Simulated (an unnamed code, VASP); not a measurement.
# W (310) in two plane-wave programs, part 2 of 2

Aim: how closely do two programs agree when they are given the same cell, functional and k mesh? The cell is taken from a series of runs on this material, whose earlier steps may have relaxed, scaled, displaced or heated it; both programs get it as it stands.

VASP 6.6.1 and the unnamed code.

So far: Starting point; the unnamed code: single point, HSE06.

## 3. VASP: single point, HSE06

Level of this step: HSE06; plane waves and PAW (W) (VASP).

The same cell, functional, mesh and smearing now go to VASP, with its own data sets.

Lines of VASP's logs that name or quote its potential files are left out.

The run reads the wave functions of an earlier VASP run, which isn't shown here.

The input, INCAR:

```
SYSTEM = W
PREC = Accurate
ENCUT = 400
EDIFF = 1E-06
NELM = 100
ISMEAR = -1
SIGMA = 0.1
LREAL = .FALSE.
ALGO = Normal
LHFCALC = .TRUE.
AEXX = 0.25
GGA = PE
HFSCREEN = 0.208
LASPH = .TRUE.
NBANDS = 24
PRECFOCK = Fast
LORBIT = 11
LWAVE = .FALSE.
LCHARG = .FALSE.
KPAR = 8
NCORE = 2
ISIF = 2
LDIPOL = .TRUE.
IDIPOL = 3
DIPOL = 0.5 0.5 0.5
LVHAR = .TRUE.
```

The input, POSCAR:

```
W
1.0
    3.1600000000      0.0000000000      0.0000000000
   -1.5800000000      4.9963987031      0.0000000000
    0.0000000000      0.0000000000     17.9963987031
W
6
Direct
    0.9000000000      0.8000000000      0.3611833738
    0.6000000000      0.2000000000      0.4167100243
    0.3000000000      0.6000000000      0.4722366748
    0.0000000000      0.0000000000      0.5277633252
    0.7000000000      0.4000000000      0.5832899757
    0.4000000000      0.8000000000      0.6388166262
```

The input, KPOINTS:

```
Automatic mesh
0
Gamma
8 8 1
0 0 0
```

Potentials, in the order of the species: W (PBE family, release 64).

On the command line:

```sh
$ mpirun -np 16 vasp_std
```

Numbers of over 12 decimals in the logs are rounded to 6 here.

The program printed:

```text
[banner, memory and clock lines left out]
running   16 mpi-ranks, on    1 nodes
 distrk:  each k-point on    2 cores,    8 groups
 distr:  one band on    2 cores,    1 groups

 POSCAR found type information on POSCAR W
 POSCAR found :  1 types and       6 ions
 LDA part: xc-table for (Slater+PW92), standard interpolation
 found WAVECAR, reading the header
 POSCAR, INCAR and KPOINTS ok, starting setup
 FFT: planning ... GRIDC
 FFT: planning ... GRID_SOFT
 FFT: planning ... GRID
 reading WAVECAR
 the WAVECAR file was read successfully
 initial charge from wavefunction
 entering main loop
       N       E                     dE             d eps       ncg     rms          rms(c)
DAV:   1    -0.815724204653E+02   -0.81572E+02   -0.46396E+00  1192   0.237E+01    0.171E+01
DAV:   2    -0.816059414484E+02   -0.33521E-01   -0.27936E-01  1640   0.228E+00    0.104E+01
DAV:   3    -0.815919896637E+02    0.13952E-01   -0.63659E-02  1536   0.137E+00    0.582E+00
DAV:   4    -0.815880504485E+02    0.39392E-02   -0.17730E-02  1448   0.716E-01    0.328E+00
DAV:   5    -0.815879565523E+02    0.93896E-04   -0.50189E-03  1632   0.325E-01    0.182E+00
DAV:   6    -0.815878994032E+02    0.57149E-04   -0.24733E-03  1664   0.222E-01    0.104E+00
DAV:   7    -0.815877969631E+02    0.10244E-03   -0.76104E-04  1584   0.146E-01    0.613E-01
DAV:   8    -0.815877577685E+02    0.39195E-04   -0.84702E-05  1440   0.595E-02    0.357E-01
DAV:   9    -0.815877199439E+02    0.37825E-04   -0.49998E-05  1664   0.298E-02    0.212E-01
DAV:  10    -0.815876844415E+02    0.35502E-04   -0.49189E-05  1648   0.323E-02    0.127E-01
DAV:  11    -0.815876626264E+02    0.21815E-04   -0.13678E-05  1560   0.207E-02    0.756E-02
DAV:  12    -0.815876488234E+02    0.13803E-04   -0.35147E-06  1128   0.772E-03    0.455E-02
DAV:  13    -0.815876420128E+02    0.68106E-05   -0.34148E-06  1120   0.579E-03    0.275E-02
DAV:  14    -0.815876414555E+02    0.55723E-06   -0.18915E-06  1056   0.583E-03
   1 F= -.81587641E+02 E0= -.81512666E+02  d E =-.149950E+00
```

Hardware: 16 MPI ranks of AMD EPYC 9R14 (Zen 4), shared host.

OUTCAR, selected parts (step 3):

```text
ion  position               nearest neighbor table
   1  0.900  0.800  0.361-   2 2.74   2 2.74   3 2.74   3 2.74   4 3.16   2 3.16
   2  0.600  0.200  0.417-   4 2.74   4 2.74   3 2.74   3 2.74   1 2.74   1 2.74   5 3.16   1 3.16
                             3 3.16
   3  0.300  0.600  0.472-   5 2.74   5 2.74   4 2.74   4 2.74   2 2.74   2 2.74   1 2.74   1 2.74
                             6 3.16   4 3.16   2 3.16
   4  0.000  0.000  0.528-   2 2.74   2 2.74   3 2.74   3 2.74   5 2.74   5 2.74   6 2.74   6 2.74
                             1 3.16   3 3.16   5 3.16
   5  0.700  0.400  0.583-   3 2.74   3 2.74   6 2.74   4 2.74   6 2.74   4 2.74   2 3.16   6 3.16
                             4 3.16
   6  0.400  0.800  0.639-   5 2.74   5 2.74   4 2.74   4 2.74   3 3.16   5 3.16

  LATTYP: Found a base centered orthorhombic cell.
 ALAT       =     3.1600000000
 B/A-ratio  =     3.1622776602
 C/A-ratio  =     5.6950628807

 Subroutine GETGRP returns: Found  4 space group operations
 (whereof  2 operations were pure point group operations)

The static configuration has the point symmetry C_1h.
 The point group associated with its full space group is C_2h.

 Found     21 irreducible k-points:

   k-points           NKPTS =     21   k-points in BZ     NKDIM =     64   number of bands    NBANDS=     24

   dimension x,y,z NGX =    24 NGY =   36 NGZ =  120
   dimension x,y,z NGXF=    48 NGYF=   72 NGZF=  240

   ENCUT  =  400.0 eV  29.40 Ry    5.42 a.u.   5.15  8.55 29.35*2*pi/ulx,y,z

   NELECT =      36.0000    total number of electrons

 k-points in reciprocal lattice and weights: Automatic mesh
   0.00000000  0.00000000  0.00000000       0.016
   0.12500000 -0.00000000  0.00000000       0.062
   0.25000000 -0.00000000  0.00000000       0.062
   0.37500000  0.00000000  0.00000000       0.062
   0.50000000 -0.00000000  0.00000000       0.031
   0.00000000  0.12500000  0.00000000       0.031
   0.12500000  0.12500000  0.00000000       0.062
   0.25000000  0.12500000  0.00000000       0.062
   0.37500000  0.12500000  0.00000000       0.062
[...]
0.25000000  0.37500000  0.00000000       0.031
   0.00000000  0.50000000  0.00000000       0.016

  exchange ACFDT corr.  =         0.00000000  see jH, gK, PRB 81, 115126

 dipolmoment           0.000000      0.000000     -0.000003 electrons x Angstroem

 average (electrostatic) potential at core
       1 -41.6286       2 -41.5425       3 -41.4509       4 -41.4509       5 -41.5425
       6 -41.6286

 E-fermi :  -0.0750

 k-point     1 :       0.0000    0.0000    0.0000
  band No.  band energies     occupation
    ...
     15      -1.0397      1.99987
     16      -0.9644      1.99973
     17      -0.7005      1.99617
     18      -0.4605      1.95854
     19       0.0054      0.61849
     20       0.1639      0.16801
     21       0.5214      0.00513
     22       0.6060      0.00220
     23       0.7843      0.00037
     24       1.0126      0.00004

 k-point     2 :       0.1250   -0.0000    0.0000
  band No.  band energies     occupation
    ...
     15      -1.3106      1.99999
     16      -1.2037      1.99997
     17      -0.6300      1.99226
     18      -0.2065      1.57690
     19      -0.0801      1.02573
     20       0.1264      0.23547
     21       0.1624      0.17039
     22       0.4934      0.00678
     23       0.9652      0.00006
     24       1.4368      0.00000

 k-point     3 :       0.2500   -0.0000    0.0000
  band No.  band energies     occupation
    ...
     14      -2.0716      2.00000
     15      -1.9146      2.00000
     16      -1.6849      2.00000
     17      -1.1035      1.99993
     18      -0.6975      1.99605
     19       0.2668      0.06349
     20       0.4478      0.01068
     21       0.5827      0.00278
     22       1.1397      0.00001
     23       1.2463      0.00000
    ...

  Total      -18.1251274    -18.7082405    -11.7062355      0.0000000      0.5637548      0.0000000
  in kB     -102.2025834   -105.4905970    -66.0082265      0.0000000      3.1788576      0.0000000
  external PRESSURE =     -91.2338023 kB  Pullay stress =       0.0000000 kB

  energy-cutoff  :      400.00
  volume of cell :      284.14
      direct lattice vectors                 reciprocal lattice vectors
     3.160000000  0.000000000  0.000000000     0.316455696  0.100072078  0.000000000
    -1.580000000  4.996398703  0.000000000     0.000000000  0.200144156  0.000000000
     0.000000000  0.000000000 17.996398703     0.000000000  0.000000000  0.055566673

 POSITION                                       TOTAL-FORCE (eV/Angst)
 -----------------------------------------------------------------------------------
      1.58000      3.99712      6.50000         0.000000      0.434056      2.766357
      1.58000      0.99928      7.49928        -0.000000     -0.981274     -0.373648
     -0.00000      2.99784      8.49856        -0.000000      0.208956     -0.913626
      0.00000      0.00000      9.49784         0.000000     -0.208956      0.913626
      1.58000      1.99856     10.49712         0.000000      0.981274      0.373648
      0.00000      3.99712     11.49640         0.000000     -0.434056     -2.766357
 -----------------------------------------------------------------------------------
    total drift:                                0.000005     -0.000012     -0.000030

  FREE ENERGIE OF THE ION-ELECTRON SYSTEM (eV)
  ---------------------------------------------------
  free  energy   TOTEN  =       -81.5876414555 eV

  energy  without entropy=      -81.4376913932  energy(sigma->0) =      -81.51266642

 vacuum level on the upper side and lower side of the slab         4.037         4.037

 total charge
# of ion       s       p       d       tot
------------------------------------------
    1        0.743   0.407   4.129   5.279
    2        0.758   0.607   4.200   5.565
    3        0.796   0.724   4.341   5.861
    4        0.796   0.724   4.341   5.861
    5        0.758   0.607   4.200   5.565
    6        0.743   0.407   4.129   5.279
--------------------------------------------------
tot          4.594   3.477  25.339  33.410

[... 3 further parts left out ...]
```

The data set W keeps the semicore shell frozen, which is cheaper and a little less accurate.

## 4. Differences

Known differences besides the potentials themselves: exact exchange at q = 0 is treated differently, which shows on coarse meshes; VASP keeps PBE cores, the unnamed code makes them for the functional; the data sets hold 84 valence electrons in the unnamed code (on its default PAW (the set named soft_2) files) and 36 in VASP; the cutoff is 420 eV in the unnamed code and 400 eV in VASP; VASP takes a coarser grid for exact exchange (PRECFOCK = Fast). Total energies have different zeros and are not compared.

The two programs side by side:

| quantity | unnamed code | VASP | difference |
| --- | --- | --- | --- |
| work function, lower of the two faces (eV) | 4.01 | 4.11 | -0.10 |
| work function, higher of the two faces (eV) | 4.01 | 4.11 | -0.10 |

Where the cell holds vacuum, a pressure given here is an average over it and none of the material.

## 5. Outcome

* difference in work function, lower of the two faces (single point, HSE06): -0.099 eV

In words: The difference in work function, lower of the two faces is -0.099 eV (single point, HSE06). The data sets hold unlike numbers of valence electrons (84 in the unnamed code and 36 in VASP), so part of the differences may come from the potentials. How closely two codes agree says nothing of how well the functional describes the real material.

[Lines on the potential files, build, host, timing and source positions are cut from VASP's logs without a mark.]

[Logs are printed without paths, hosts, clocks, repeated set-up lines and the standing remarks that a program may print on its own settings, such as how far it seeks lower states.]

[Hosts, paths, dates, database ids (printed as entryN), source tags and the programs' standing remarks are cut or masked in the printed files.]

[VASP runs that did not converge can be left out without a line of their own.]
